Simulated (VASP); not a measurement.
Computed with PBEsol GGA, VASP's PBE PAW potentials (set 64) (plane waves; VASP).

VASP input:

KPOINTS:
```
Automatic mesh
0
Gamma
5 5 5
0 0 0
```

**INCAR**
```
SYSTEM=SiSe2
PREC=Accurate; ENCUT=400; LREAL=.FALSE.
LASPH=.TRUE.
EDIFF=1E-6; NELM=100; ALGO=Normal
LMAXMIX=4
ISMEAR=0; SIGMA=0.05
GGA=PS
IBRION=2; NSW=60; ISIF=3
EDIFFG=-0.02
LWAVE=.FALSE.; LCHARG=.FALSE.
```

File POSCAR:
```
SiSe2
1
   -3.2450113961     4.5487566336     2.9325333510
    3.2450113961    -4.5487566336     2.9325333510
    3.2450113961     4.5487566336    -2.9325333510
Si Se
2 4
Direct
  0.7500000000   0.7500000000   0.0000000000
  0.2500000000   0.2500000000   0.0000000000
  0.3685238949   0.6991746575   0.0676985525
  0.6314761051   0.3008253425   0.9323014475
  0.1314761051   0.1991746575   0.3306507626
  0.8685238949   0.8008253425   0.6693492374
```

POTCAR, in this order: Si Se (PBE.64 set). Program: vasp_std.

Without a dispersion term in the relaxation, distances and binding between the weakly bound layers, chains or molecules are unreliable, and so is what depends on them.

Q: Estimate the energy per atom (σ→0).

A: 
| Quantity | Result |
|---|---|
| energy per atom (σ→0) | -4.887 eV/atom |

OSZICAR:
```
...
DAV:   7    -0.293200064879E+02    0.11508E+00   -0.45037E-01  1200   0.322E+00    0.834E-01
DAV:   8    -0.293189626106E+02    0.10439E-02   -0.38949E-02  1284   0.107E+00    0.344E-01
DAV:   9    -0.293191883762E+02   -0.22577E-03   -0.12609E-03  1392   0.216E-01    0.145E-01
DAV:  10    -0.293192314901E+02   -0.43114E-04   -0.17242E-04  1316   0.735E-02    0.605E-02
DAV:  11    -0.293192593213E+02   -0.27831E-04   -0.59384E-05  1224   0.471E-02    0.161E-02
DAV:  12    -0.293192621565E+02   -0.28352E-05   -0.70481E-06  1288   0.144E-02    0.939E-03
DAV:  13    -0.293192623939E+02   -0.23740E-06   -0.13118E-06   820   0.677E-03
   1 F= -.29319262E+02 E0= -.29319262E+02  d E =-.293193E+02
```

The structure comes from a computed database's SiSe2 entry (Ibam); how it stands against other phases isn't given here. It was relaxed first, which changed the volume by -8 %. The start is the result of an earlier pass.
